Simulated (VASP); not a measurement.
A cell of NbIr3 (space group Pm-3m) near equilibrium:

```
Ir3Nb
1.0
    3.88220     0.00000     0.00000
    0.00000     3.88220     0.00000
    0.00000     0.00000     3.88220
Nb Ir
1 3
Cartesian
  0.00000   0.00000   0.00000
  1.94110   1.94110   0.00000
  0.00000   1.94110   1.94110
  1.94110   0.00000   1.94110
```

Calculation: PBEsol GGA, VASP's PBE PAW potentials (set 64) (plane waves; VASP).

```csv
run,ΔE (meV/atom),σxx,σyy,σzz,"largest shear component, with its sign (GPa)"
as it is,0.0,0.06,0.06,0.06,0.00
after one change,2.4,-2.20,-2.20,-5.53,0.00
```
Stress is in GPa, positive when the cell is compressed.

Q: What was changed between the two runs?
(A) uniaxial strain of +1.0 % along y
(B) isotropic strain of -3.0 %
(C) biaxial strain of -3.0 % in the xy plane
(D) uniaxial strain of +1.0 % along z

A: D, uniaxial strain of +1.0 % along z

The structure comes from a computed database's NbIr3 entry (Pm-3m); how it stands against other phases isn't given here.
